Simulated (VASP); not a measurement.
Level of theory: PW91 GGA, VASP's PBE PAW potentials (set 64) (plane waves; VASP).

Input for VASP

### INCAR
```
SIGMA  =  0.05   # width (eV)
PREC  =  Accurate
SYSTEM  =  MgSe
LWAVE  =  .FALSE.
LREAL  =  .FALSE.
ICHARG  =  11
LASPH  =  .TRUE.   # aspherical one-centre terms
ALGO  =  Normal
LCHARG  =  .FALSE.
NELM  =  100   # most electronic steps
LORBIT  =  11   # lm-projected
EDIFF  =  1E-7   # SCF stop (eV)
LMAXMIX  =  4
ISMEAR  =  0
ENCUT  =  520   # plane-wave cut-off (eV)
GGA  =  91   # PW91
```

### POSCAR
```
MgSe
1
    0.0000000000     2.7523214122     2.7523214122
    2.7523214122     0.0000000000     2.7523214122
    2.7523214122     2.7523214122     0.0000000000
Mg Se
1 1
Direct
  0.0000000000   0.0000000000   0.0000000000
  0.5000000000   0.5000000000   0.5000000000
```

KPOINTS:
```
k-points along high-symmetry lines
15
Line-mode
Reciprocal
  0.000000   0.000000   0.000000 ! GAMMA
  0.500000  -0.000000   0.500000 ! X

  0.500000  -0.000000   0.500000 ! X
  0.625000   0.250000   0.625000 ! U

  0.375000   0.375000   0.750000 ! K
  0.000000   0.000000   0.000000 ! GAMMA

  0.000000   0.000000   0.000000 ! GAMMA
  0.500000   0.500000   0.500000 ! L

  0.500000   0.500000   0.500000 ! L
  0.500000   0.250000   0.750000 ! W

  0.500000   0.250000   0.750000 ! W
  0.500000  -0.000000   0.500000 ! X
```

POTCAR, in this order: Mg Se (PBE.64 set). Program: vasp_std. Read from the step before: CHGCAR.

Output of the run:

OUTCAR:
```
 ion  position               nearest neighbor table
   1  0.000  0.000  0.000-   2 2.75   2 2.75   2 2.75   2 2.75   2 2.75   2 2.75
   2  0.500  0.500  0.500-   1 2.75   1 2.75   1 2.75   1 2.75   1 2.75   1 2.75
  LATTYP: Found a face centered cubic cell.
 ALAT       =     5.5046428244
 Subroutine PRICEL returns:
 Original cell was already a primitive cell.
 Subroutine GETGRP returns: Found 48 space group operations
The static configuration has the point symmetry O_h .
The dynamic configuration has the point symmetry O_h .
 Subroutine INISYM returns: Found 48 space group operations
   k-points           NKPTS =     90   k-points in BZ     NKDIM =     90   number of bands    NBANDS=      8
   number of dos      NEDOS =    301   number of ions     NIONS =      2
   total plane-waves  NPLWV =  27000
   dimension x,y,z NGX =    30 NGY =   30 NGZ =   30
   dimension x,y,z NGXF=    60 NGYF=   60 NGZF=   60
   ions per type =               1   1
   PREC   = accura    normal or accurate (medium, high low for compatibility)
   ISTART =      0    job   : 0-new  1-cont  2-samecut
   ICHARG =     11    charge: 1-file 2-atom 10-const
   ISPIN  =      1    spin polarized calculation?
   LNONCOLLINEAR =      F non collinear calculations
   LSORBIT =      F    spin-orbit coupling
   INIWAV =      1    electr: 0-lowe 1-rand  2-diag
   ENCUT  =  520.0 eV  38.22 Ry    6.18 a.u.   7.24  7.24  7.24*2*pi/ulx,y,z
   NELM   =    100;   NELMIN=  2; NELMDL= -5     # of ELM steps
   EDIFF  = 0.1E-06   stopping-criterion for ELM
   LREAL  =      F    real-space projection
   NLSPLINE    = F    spline interpolate recip. space projectors
   LMAXMIX     =    4 max onsite mixed and CHGCAR
   VOSKOWN=      0    Vosko Wilk Nusair interpolation
   EDIFFG = 0.1E-05   stopping-criterion for IOM
   NSW    =      0    number of steps for IOM
   NBLOCK =      1;   KBLOCK =      1    inner block; outer block
   IBRION =     -1    ionic relax: 0-MD 1-quasi-New 2-CG
   NFREE  =      0    steps in history (QN), initial steepest desc. (CG)
   ISIF   =      2    stress and relaxation
   ISYM   =      2    0-nonsym 1-usesym 2-fastsym
   TEIN   =    0.0    initial temperature
   TEBEG  =    0.0;   TEEND  =   0.0 temperature during run
   SMASS  =  -3.00    Nose mass-parameter (am)
   PSTRESS=    0.0 pullay stress
   NELECT =       8.0000    total number of electrons
   EFERMI =   0.00;   METHOD = LEGACY
   ISMEAR =     0;   SIGMA  =   0.05  broadening in eV -4-tet -1-fermi 0-gaus
   IALGO  =     38    algorithm
   LDIAG  =      T    sub-space diagonalisation (order eigenvalues)
   IMIX   =      4    mixing-type and parameters
     AMIX     =   0.40;   BMIX     =  1.00
     AMIX_MAG =   1.60;   BMIX_MAG =  1.00
     AMIN     =   0.10
   GGA     = 91    functional components
   VOSKOWN =     0    Vosko Wilk Nusair interpolation
   LHFCALC =     F    Hartree Fock is set to
   LHFONE  =     F    Hartree Fock one center treatment
   AEXX    =    0.0000 exact exchange contribution
   IVDW    =     0    specifies the selected vdW correction
   LEPSILON=     F    determine dielectric tensor
   LRPA    =     F    only Hartree local field effects (RPA)
  energy-cutoff  :      520.00
  volume of cell :       41.70
      direct lattice vectors                 reciprocal lattice vectors
     0.000000000  2.752321412  2.752321412    -0.181664829  0.181664829  0.181664829
     2.752321412  0.000000000  2.752321412     0.181664829 -0.181664829  0.181664829
     2.752321412  2.752321412  0.000000000     0.181664829  0.181664829 -0.181664829
 k-point     1 :   0.0000 0.0000 0.0000  plane waves:    1139
 k-point     2 :   0.0357 0.0000 0.0357  plane waves:    1119
 k-point     3 :   0.0714 0.0000 0.0714  plane waves:    1127
 k-point     4 :   0.1071 0.0000 0.1071  plane waves:    1127
 k-point     5 :   0.1429 0.0000 0.1429  plane waves:    1138
 k-point     6 :   0.1786 0.0000 0.1786  plane waves:    1130
 k-point     7 :   0.2143 0.0000 0.2143  plane waves:    1118
 k-point     8 :   0.2500 0.0000 0.2500  plane waves:    1118
 k-point     9 :   0.2857 0.0000 0.2857  plane waves:    1106
 k-point    10 :   0.3214 0.0000 0.3214  plane waves:    1118
...
```

OSZICAR:
```
       N       E                     dE             d eps       ncg     rms          rms(c)
DAV:   1     0.225713976211E+02    0.22571E+02   -0.34925E+03  1464   0.788E+02
DAV:   2    -0.558059762399E+01   -0.28152E+02   -0.27017E+02  1944   0.950E+01
DAV:   3    -0.650573368240E+01   -0.92514E+00   -0.92514E+00  1736   0.235E+01
DAV:   4    -0.650906940935E+01   -0.33357E-02   -0.33357E-02  2352   0.159E+00
DAV:   5    -0.650907276613E+01   -0.33568E-05   -0.33568E-05  1896   0.350E-02
DAV:   6    -0.650907280947E+01   -0.43337E-07   -0.43307E-07  2352   0.255E-03
   1 F= -.65090728E+01 E0= -.65090728E+01  d E =-.431378E-11
```

File OUTCAR:
```
 val. band max:        2.9400753530   @ k =   0.0000   0.0000   0.0000

 cond. band min:       4.7167582298   @ k =   0.5000   0.0000   0.5000



 k-point     1 :       0.0000    0.0000    0.0000
  band No.  band energies     occupation
      1      -9.8255      2.00000
      2       2.9401      2.00000
      3       2.9401      2.00000
      4       2.9401      2.00000
      5       5.3771      0.00000
      6      10.3806      0.00000
      7      10.3806      0.00000
      8      10.3806      0.00000

 k-point     2 :       0.0357    0.0000    0.0357
  band No.  band energies     occupation
      1      -9.8115      2.00000
      2       2.7939      2.00000
      3       2.9093      2.00000
      4       2.9093      2.00000
      5       5.5439      0.00000
      6      10.2711      0.00000
      7      10.4378      0.00000
      8      10.4378      0.00000

 k-point     3 :       0.0714    0.0000    0.0714
  band No.  band energies     occupation
      1      -9.7698      2.00000
      2       2.4411      2.00000
      3       2.8211      2.00000
      4       2.8211      2.00000
      5       5.9549      0.00000
      6       9.9899      0.00000
      7      10.6040      0.00000
      8      10.6040      0.00000

 k-point     4 :       0.1071    0.0000    0.1071
  band No.  band energies     occupation
      1      -9.7016      2.00000
      2       2.0032      2.00000
      3       2.6858      2.00000
      4       2.6858      2.00000
      5       6.4725      0.00000
      6       9.6215      0.00000
      7      10.8244      0.00000
      8      10.8644      0.00000

 k-point     5 :       0.1429    0.0000    0.1429
  band No.  band energies     occupation
      1      -9.6089      2.00000
      2       1.5450      2.00000
      3       2.5173      2.00000
      4       2.5173      2.00000
      5       6.9861      0.00000
      6       9.2262      0.00000
      7      10.1418      0.00000
      8      11.1988      0.00000
...
```

The density is held fixed in this step, so its total energy and stress have no physical meaning.

The compound is MgSe in the rock salt structure. It was relaxed first.
